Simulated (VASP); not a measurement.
Calculation: r2SCAN meta-GGA, VASP's PBE PAW potentials (set 64) (plane waves; VASP).

A VASP calculation is set up with these files.

### POSCAR
```
CaO(110) slab
3.4011840
  1.0000000000   0.0000000000   0.0000000000
  0.0000000000   1.4142134033   0.0000000000
  0.0000000000   0.0000000000   7.4102286145
Ca O
6 6
Cartesian
  0.0000000000   0.0000000000   2.4797782428
  0.5000000000   0.7071067017   2.9274782495
  0.0000000000   0.0000000000   3.4638142570
  0.5000000000   0.7071067017   3.9464143575
  0.0000000000   0.0000000000   4.4827503650
  0.5000000000   0.7071067017   4.9304503717
  0.5000000000   0.0000000000   2.9236274212
  0.0000000000   0.7071067017   2.4864190896
  0.5000000000   0.0000000000   3.9440848684
  0.0000000000   0.7071067017   3.4661437461
  0.5000000000   0.0000000000   4.9238095249
  0.0000000000   0.7071067017   4.4866011933
```

### INCAR
```
SYSTEM = CaO(110) slab
PREC = Normal
ENCUT = 450
EDIFF = 1E-6
NELM = 100
ALGO = Normal
LREAL = .FALSE.
LASPH = .TRUE.
ISMEAR = 0
SIGMA = 0.05
METAGGA = R2SCAN
LMIXTAU = .TRUE.
LWAVE = .FALSE.
LCHARG = .FALSE.
NELMIN = 4
LDIPOL = .TRUE.
IDIPOL = 3
DIPOL = 0.5 0.5 0.5
LVHAR = .TRUE.
LORBIT = 11
```

File KPOINTS:
```
Automatic mesh
0
gamma
 6 4 1
```

POTCAR, in this order: Ca_sv O (PBE.64 set). Program: vasp_std. Read from the step before: WAVECAR.

What VASP printed:

File OUTCAR:
```
 ion  position               nearest neighbor table
   1  0.000  0.000  0.335-   7 2.27   7 2.27   8 2.41   8 2.41
   2  0.500  0.500  0.395-   8 2.27   8 2.27   7 2.41   7 2.41  10 2.50  10 2.50
   3  0.000  0.000  0.467-   9 2.36   9 2.36  10 2.41  10 2.41   7 2.50   7 2.50
   4  0.500  0.500  0.533-  10 2.36  10 2.36   9 2.41   9 2.41  12 2.50  12 2.50
   5  0.000  0.000  0.605-  11 2.27  11 2.27  12 2.41  12 2.41   9 2.50   9 2.50
   6  0.500  0.500  0.665-  12 2.27  12 2.27  11 2.41  11 2.41
   7  0.500  0.000  0.395-   1 2.27   1 2.27   2 2.41   2 2.41   3 2.50   3 2.50
   8  0.000  0.500  0.336-   2 2.27   2 2.27   1 2.41   1 2.41
   9  0.500  0.000  0.532-   3 2.36   3 2.36   4 2.41   4 2.41   5 2.50   5 2.50
  10  0.000  0.500  0.468-   4 2.36   4 2.36   3 2.41   3 2.41   2 2.50   2 2.50
  11  0.500  0.000  0.664-   5 2.27   5 2.27   6 2.41   6 2.41
  12  0.000  0.500  0.605-   6 2.27   6 2.27   5 2.41   5 2.41   4 2.50   4 2.50
  LATTYP: Found a simple orthorhombic cell.
 ALAT       =     3.4011840000
 B/A-ratio  =     1.4142134033
 C/A-ratio  =     7.4102286145
 Subroutine PRICEL returns:
 Original cell was already a primitive cell.
 Subroutine GETGRP returns: Found  8 space group operations
The static configuration has the point symmetry C_2v.
 The point group associated with its full space group is D_2h.
The dynamic configuration has the point symmetry C_2v.
 Subroutine INISYM returns: Found  8 space group operations
 Subroutine IBZKPT returns following result:
 Found     12 irreducible k-points:

 Following reciprocal coordinates:
            Coordinates               Weight
  0.000000  0.000000  0.000000      1.000000
  0.166667  0.000000  0.000000      2.000000
  0.333333  0.000000  0.000000      2.000000
  0.500000  0.000000  0.000000      1.000000
  0.000000  0.250000  0.000000      2.000000
  0.166667  0.250000  0.000000      4.000000
  0.333333  0.250000  0.000000      4.000000
  0.500000  0.250000  0.000000      2.000000
  0.000000  0.500000  0.000000      1.000000
  0.166667  0.500000  0.000000      2.000000
  0.333333  0.500000  0.000000      2.000000
  0.500000  0.500000  0.000000      1.000000
   k-points           NKPTS =     12   k-points in BZ     NKDIM =     12   number of bands    NBANDS=     57
   number of dos      NEDOS =    301   number of ions     NIONS =     12
   total plane-waves  NPLWV =  70560
   dimension x,y,z NGX =    18 NGY =   28 NGZ =  140
   dimension x,y,z NGXF=    36 NGYF=   56 NGZF=  280
   ions per type =               6   6
   PREC   = normal    normal or accurate (medium, high low for compatibility)
   ISTART =      1    job   : 0-new  1-cont  2-samecut
   ICHARG =      0    charge: 1-file 2-atom 10-const
   ISPIN  =      1    spin polarized calculation?
   LNONCOLLINEAR =      F non collinear calculations
   LSORBIT =      F    spin-orbit coupling
   INIWAV =      1    electr: 0-lowe 1-rand  2-diag
   ENCUT  =  450.0 eV  33.07 Ry    5.75 a.u.   5.88  8.32 43.59*2*pi/ulx,y,z
   NELM   =    100;   NELMIN=  4; NELMDL=  0     # of ELM steps
   EDIFF  = 0.1E-05   stopping-criterion for ELM
   LREAL  =      F    real-space projection
   NLSPLINE    = F    spline interpolate recip. space projectors
   LMAXMIX     =    2 max onsite mixed and CHGCAR
   VOSKOWN=      0    Vosko Wilk Nusair interpolation
   EDIFFG = 0.1E-04   stopping-criterion for IOM
   NSW    =      0    number of steps for IOM
   NBLOCK =      1;   KBLOCK =      1    inner block; outer block
   IBRION =     -1    ionic relax: 0-MD 1-quasi-New 2-CG
   NFREE  =      0    steps in history (QN), initial steepest desc. (CG)
   ISIF   =      2    stress and relaxation
   ISYM   =      2    0-nonsym 1-usesym 2-fastsym
   TEIN   =    0.0    initial temperature
   TEBEG  =    0.0;   TEEND  =   0.0 temperature during run
   SMASS  =  -3.00    Nose mass-parameter (am)
   PSTRESS=    0.0 pullay stress
   NELECT =      96.0000    total number of electrons
   EFERMI =   0.00;   METHOD = LEGACY
   ISMEAR =     0;   SIGMA  =   0.05  broadening in eV -4-tet -1-fermi 0-gaus
...
```

**OSZICAR**
```
       N       E                     dE             d eps       ncg     rms          rms(c)
DAV:   1    -0.113297177025E+03   -0.11330E+03   -0.92823E-07   914   0.646E-03    0.214E-04
DAV:   2    -0.113297181215E+03   -0.41897E-05   -0.13936E-07   874   0.235E-03    0.869E-05
DAV:   3    -0.113297173736E+03    0.74792E-05   -0.14366E-07   797   0.244E-03    0.580E-05
DAV:   4    -0.113297176769E+03   -0.30326E-05   -0.56372E-08   812   0.139E-03    0.541E-05
DAV:   5    -0.113297175915E+03    0.85387E-06   -0.32759E-08   831   0.113E-03
   1 F= -.11329718E+03 E0= -.11329718E+03  d E =-.404337E-11
```

File OUTCAR:
```
------------------------ aborting loop because EDIFF is reached ----------------------------------------
  FORCE on cell =-STRESS in cart. coord.  units (eV):
  Direction    XX          YY          ZZ          XY          YZ          ZX
  --------------------------------------------------------------------------------------
  Total        4.3399500     -9.3557513     -2.0346030      0.0000000      0.0000000      0.0000000
  in kB       16.8639136    -36.3540091     -7.9059366      0.0000000      0.0000000      0.0000000
  external PRESSURE =      -9.1320107 kB  Pullay stress =       0.0000000 kB
  volume of cell :      412.32
      direct lattice vectors                 reciprocal lattice vectors
     3.401184000  0.000000000  0.000000000     0.294015261  0.000000000  0.000000000
     0.000000000  4.810000000  0.000000000     0.000000000  0.207900208  0.000000000
     0.000000000  0.000000000 25.203551000     0.000000000  0.000000000  0.039676949
 POSITION                                       TOTAL-FORCE (eV/Angst)
 -----------------------------------------------------------------------------------
      0.00000      0.00000      8.43418         0.000000      0.000000     -0.006197
      1.70059      2.40500      9.95689         0.000000      0.000000      0.061493
      0.00000      0.00000     11.78107         0.000000      0.000000     -0.044909
      1.70059      2.40500     13.42248         0.000000      0.000000      0.044909
      0.00000      0.00000     15.24666         0.000000      0.000000     -0.061493
      1.70059      2.40500     16.76937         0.000000      0.000000      0.006197
      1.70059      0.00000      9.94379         0.000000      0.000000      0.042098
      0.00000      2.40500      8.45677         0.000000      0.000000      0.084173
      1.70059      0.00000     13.41456         0.000000      0.000000     -0.062216
      0.00000      2.40500     11.78899         0.000000      0.000000      0.062216
      1.70059      0.00000     16.74678         0.000000      0.000000     -0.084173
      0.00000      2.40500     15.25976         0.000000      0.000000     -0.042098
 -----------------------------------------------------------------------------------
    total drift:                                0.000000      0.000000      0.000000
  FREE ENERGIE OF THE ION-ELECTRON SYSTEM (eV)
  ---------------------------------------------------
  free  energy   TOTEN  =      -113.2971759147 eV

  energy  without entropy=     -113.2971759147  energy(sigma->0) =     -113.29717591

 total charge

# of ion       s       p       d       tot
------------------------------------------
    1        2.037   5.861   0.294   8.191
    2        2.040   5.886   0.305   8.231
    3        2.036   5.879   0.275   8.189
    4        2.036   5.879   0.275   8.189
    5        2.040   5.886   0.305   8.231
    6        2.037   5.861   0.294   8.191
    7        1.565   3.488   0.000   5.053
    8        1.567   3.436   0.000   5.003
    9        1.563   3.475   0.000   5.038
   10        1.563   3.475   0.000   5.038
   11        1.567   3.436   0.000   5.003
   12        1.565   3.488   0.000   5.053
--------------------------------------------------
tot         21.615  56.047   1.747  79.410
```
(Selected blocks of OUTCAR.)

This is a static run at fixed geometry (NSW = 0): the electronic loop converged, but forces of up to 0.08 eV/Å remain, so the slab is not fully relaxed.  At this cut-off the stress carries a Pulay error, which pulls relaxed volumes low.

The cell is a thin slab with vacuum, built from CaO (rock salt): (110) face.
